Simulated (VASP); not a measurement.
These are PBE GGA with D3 dispersion (Becke-Johnson damping), VASP's PBE PAW potentials (set 64) (plane waves; VASP) values and carry that method's errors.

VASP input:

KPOINTS:
```
Automatic mesh
0
G
 6 6 4
0 0 0
```

### INCAR
```
SYSTEM=ZrSe2
PREC=Accurate; ENCUT=480; LREAL=.FALSE.
LASPH=.TRUE.
EDIFF=1E-6; NELM=100; ALGO=Normal
LMAXMIX=4
ISMEAR=0; SIGMA=0.05
GGA=PE; IVDW=12
IBRION=2; NSW=60; ISIF=3
EDIFFG=-0.02
LWAVE=.FALSE.; LCHARG=.FALSE.
```

**POSCAR**
```
ZrSe2
1
    3.7615912876     0.0000000000     0.0000000000
   -1.8807956438     3.2576338399    -0.0000000000
   -0.0000000000     0.0000000000     6.0217699499
Zr Se
1 2
Direct
  0.0000000000   0.0000000000   0.0000000000
  0.3333330000   0.6666670000   0.2629205500
  0.6666670000   0.3333330000   0.7370794500
```

POTCAR, in this order: Zr_sv Se (PBE.64 set). Program: vasp_std.

The resulting files:

OSZICAR:
```
       N       E                     dE             d eps       ncg     rms          rms(c)
DAV:   1     0.165279805436E+03    0.16528E+03   -0.11312E+04   768   0.128E+03
DAV:   2    -0.114669236831E+02   -0.17675E+03   -0.17489E+03  1024   0.299E+02
DAV:   3    -0.208172076460E+02   -0.93503E+01   -0.93367E+01  1320   0.635E+01
DAV:   4    -0.210815969625E+02   -0.26439E+00   -0.26436E+00  1048   0.859E+00
DAV:   5    -0.210860281106E+02   -0.44311E-02   -0.44311E-02  1208   0.873E-01    0.138E+01
DAV:   6    -0.195795335177E+02    0.15065E+01   -0.74319E+00   960   0.143E+01    0.566E+00
DAV:   7    -0.195181045985E+02    0.61429E-01   -0.48896E-01   960   0.419E+00    0.263E+00
DAV:   8    -0.195174530992E+02    0.65150E-03   -0.96053E-02  1056   0.195E+00    0.542E-01
DAV:   9    -0.195186633123E+02   -0.12102E-02   -0.10430E-02   976   0.804E-01    0.214E-01
DAV:  10    -0.195189199253E+02   -0.25661E-03   -0.79190E-04  1144   0.236E-01    0.794E-02
DAV:  11    -0.195189019319E+02    0.17993E-04   -0.32718E-05   992   0.384E-02    0.248E-02
DAV:  12    -0.195189145608E+02   -0.12629E-04   -0.22611E-05   872   0.378E-02    0.686E-03
DAV:  13    -0.195189151155E+02   -0.55464E-06   -0.11155E-06   864   0.748E-03
   1 F= -.20721759E+02 E0= -.20721514E+02  d E =-.207218E+02
       N       E                     dE             d eps       ncg     rms          rms(c)
DAV:   1    -0.195174111372E+02    0.15034E-02   -0.15599E-01   776   0.351E+00    0.503E-01
DAV:   2    -0.195146894117E+02    0.27217E-02   -0.88764E-03   864   0.791E-01    0.191E-01
DAV:   3    -0.195138546338E+02    0.83478E-03   -0.28189E-03  1000   0.422E-01    0.890E-02
DAV:   4    -0.195138772137E+02   -0.22580E-04   -0.29032E-04  1120   0.103E-01    0.545E-02
DAV:   5    -0.195139038770E+02   -0.26663E-04   -0.53943E-05  1296   0.391E-02    0.228E-02
DAV:   6    -0.195139151735E+02   -0.11297E-04   -0.23883E-05  1312   0.308E-02    0.535E-03
DAV:   7    -0.195139158280E+02   -0.65445E-06   -0.98391E-07   632   0.828E-03
   2 F= -.20722575E+02 E0= -.20722308E+02  d E =-.816330E-03
       N       E                     dE             d eps       ncg     rms          rms(c)
DAV:   1    -0.195126390627E+02    0.12761E-02   -0.11201E-02   776   0.940E-01    0.135E-01
DAV:   2    -0.195124429749E+02    0.19609E-03   -0.63836E-04   864   0.212E-01    0.514E-02
DAV:   3    -0.195123823749E+02    0.60600E-04   -0.20355E-04  1008   0.114E-01    0.238E-02
DAV:   4    -0.195123846578E+02   -0.22829E-05   -0.20954E-05  1104   0.278E-02    0.146E-02
DAV:   5    -0.195123875355E+02   -0.28778E-05   -0.36860E-06   960   0.104E-02    0.608E-03
DAV:   6    -0.195123890453E+02   -0.15098E-05   -0.15758E-06   696   0.864E-03    0.110E-03
DAV:   7    -0.195123891770E+02   -0.13167E-06   -0.34853E-07   424   0.418E-03
   3 F= -.20722614E+02 E0= -.20722341E+02  d E =-.855582E-03
       N       E                     dE             d eps       ncg     rms          rms(c)
DAV:   1    -0.195150649373E+02   -0.26759E-02   -0.56466E-02   768   0.194E+00    0.242E-01
DAV:   2    -0.195145342749E+02    0.53066E-03   -0.42173E-03   960   0.441E-01    0.909E-02
DAV:   3    -0.195144232496E+02    0.11103E-03   -0.39276E-04  1064   0.119E-01    0.433E-02
DAV:   4    -0.195143999638E+02    0.23286E-04   -0.12082E-04  1192   0.724E-02    0.187E-02
DAV:   5    -0.195144005875E+02   -0.62371E-06   -0.62220E-06   992   0.179E-02
   4 F= -.20722758E+02 E0= -.20722475E+02  d E =-.144187E-03
       N       E                     dE             d eps       ncg     rms          rms(c)
DAV:   1    -0.195138692166E+02    0.53075E-03   -0.76759E-03   768   0.716E-01    0.880E-02
DAV:   2    -0.195137996368E+02    0.69580E-04   -0.55888E-04   944   0.162E-01    0.328E-02
DAV:   3    -0.195137847931E+02    0.14844E-04   -0.49844E-05  1040   0.434E-02    0.157E-02
DAV:   4    -0.195137825820E+02    0.22111E-05   -0.15891E-05  1184   0.263E-02    0.682E-03
DAV:   5    -0.195137835272E+02   -0.94520E-06   -0.68032E-07   432   0.649E-03
   5 F= -.20722827E+02 E0= -.20722547E+02  d E =-.212484E-03
```

File OUTCAR:
```
------------------------ aborting loop because EDIFF is reached ----------------------------------------
 Edisp (eV)   -1.20904
  FORCE on cell =-STRESS in cart. coord.  units (eV):
  Direction    XX          YY          ZZ          XY          YZ          ZX
  --------------------------------------------------------------------------------------
  Total       0.00058     0.00058    -0.05459     0.00000     0.00000    -0.00000
  in kB       0.01259     0.01259    -1.19124     0.00000     0.00000    -0.00000
  external pressure =       -0.39 kB  Pullay stress =        0.00 kB
  volume of cell :       73.42
      direct lattice vectors                 reciprocal lattice vectors
     3.746758949  0.000000000 -0.000000000     0.266897341  0.154093241 -0.000000000
    -1.873379474  3.244788655  0.000000000    -0.000000000  0.308186482 -0.000000000
     0.000000000  0.000000000  6.039263248     0.000000000 -0.000000000  0.165583112
  FREE ENERGIE OF THE ION-ELECTRON SYSTEM (eV)
  ---------------------------------------------------
  free  energy   TOTEN  =       -20.7228266148 eV

  energy  without entropy=      -20.7222676808  energy(sigma->0) =      -20.72254715

 reached required accuracy - stopping structural energy minimisation
```
(Selected blocks of OUTCAR.)

CONTCAR:
```
ZrSe2
   1.00000000000000
     3.7467589489284512    0.0000000000000000   -0.0000000000000000
    -1.8733794744642256    3.2447886551354528    0.0000000000000000
     0.0000000000000000    0.0000000000000000    6.0392632479683339
  Zr              Se
     1     2
Direct
     0.0000000000000000    0.0000000000000000    0.0000000000000000
     0.3333330000000032    0.6666669999999968    0.2638071332157441
     0.6666669999999968    0.3333330000000032    0.7361928667842558
```

**OUTCAR**
```
 val. band max:        4.9594242982   @ k =   0.0000   0.0000   0.0000

 cond. band min:       4.9954121379   @ k =   0.5000   0.0000   0.5000


 Fermi energy:         4.9606054067

 k-point     1 :       0.0000    0.0000    0.0000
  band No.  band energies     occupation
      1     -44.6449      2.00000
      2     -22.7026      2.00000
      3     -22.5799      2.00000
      4     -22.5798      2.00000
      5      -8.5711      2.00000
      6      -7.1812      2.00000
      7      -0.1559      2.00000
      8       2.1835      2.00000
      9       2.1835      2.00000
     10       4.8399      1.99936
     11       4.8399      1.99936
     12       4.9594      1.02665
     13       5.8860      0.00000
     14       5.8860      0.00000
     15       6.2025      0.00000
     16       8.9254      0.00000

 k-point     2 :       0.1667    0.0000    0.0000
  band No.  band energies     occupation
      1     -44.6413      2.00000
      2     -22.6904      2.00000
      3     -22.6320      2.00000
      4     -22.5911      2.00000
      5      -8.3179      2.00000
      6      -7.2032      2.00000
      7       0.2358      2.00000
      8       1.8540      2.00000
      9       2.3076      2.00000
     10       3.0860      2.00000
     11       4.0912      2.00000
     12       4.6131      2.00000
     13       5.7894      0.00000
     14       6.6043      0.00000
     15       6.6640      0.00000
     16       8.7667      0.00000

 k-point     3 :       0.3333    0.0000    0.0000
  band No.  band energies     occupation
      1     -44.6341      2.00000
      2     -22.7352      2.00000
      3     -22.6648      2.00000
      4     -22.6135      2.00000
      5      -7.7509      2.00000
      6      -7.2442      2.00000
      7       0.8566      2.00000
      8       1.2169      2.00000
      9       1.8015      2.00000
     10       2.4189      2.00000
     11       3.3469      2.00000
     12       3.4991      2.00000
     13       5.3920      0.00000
...
```

The compound is ZrSe2 in the 1T layered structure. This run relaxes it. Symmetry was kept, so distortions that lower it aren't found. The start is the result of an earlier pass.
